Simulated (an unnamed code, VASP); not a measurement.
# Two plane-wave programs on NbTe2

```
CELL_PARAMETERS angstrom
3.30700 0.00000 0.00000
-1.65350 2.86395 0.00000
0.00000 0.00000 32.00000
ATOMIC_POSITIONS crystal
Nb 0.00000 0.00000 0.50000
Te 0.33333 0.66667 0.55458
Te 0.66667 0.33333 0.44542
```

Alike in both runs: task single point; functional PBE; dispersion D3(BJ); k mesh 15 × 15 × 1; occupations gaussian, width 0.1 eV; no spin polarisation.

```csv
,VASP,unnamed code
version,VASP 6.6.1,unnamed code
potentials or method,"VASP PAW PBE potentials, release 64 (Nb_sv, Te)","scalar-relativistic, plane waves, PAW"
plane-wave cutoff (eV),520,420
valence electrons in the cell,25,45
```

|  | VASP | unnamed code | unnamed code less VASP |
| --- | --- | --- | --- |
| gap on the k mesh at the Fermi level (eV) | none | none | - |
| rms of the force components (eV/Å) | 1.925 | 1.934 | +0.0083 |
| work function, face that differs most (eV) | 4.45 | 4.53 | +0.073 |

Atom by atom the forces differ by 0.008 eV/Å (rms over components). A gap of «none» marks a metal or a gap that the smearing closes. The two sets of potentials don't hold the same shells in valence. The unnamed code warned: «xc_potential_rough_in_thin_density».

The runs have no spin-orbit coupling, so splittings on Te are missing.

Cost of the runs:

- unnamed code: 19 s of wall time on 1 thread of an Arm Neoverse V1, started by `dft run input.yaml --threads 1 --pin off --max-ram 3072MiB --backend cpu --events-out ev --progress --plain --runs-dir out`.

Each time is that of a single run on a host shared with other jobs, which can slow it. A run may also have computed things that aren't shown. The unnamed code was a development build. These times show the scale of the cost.
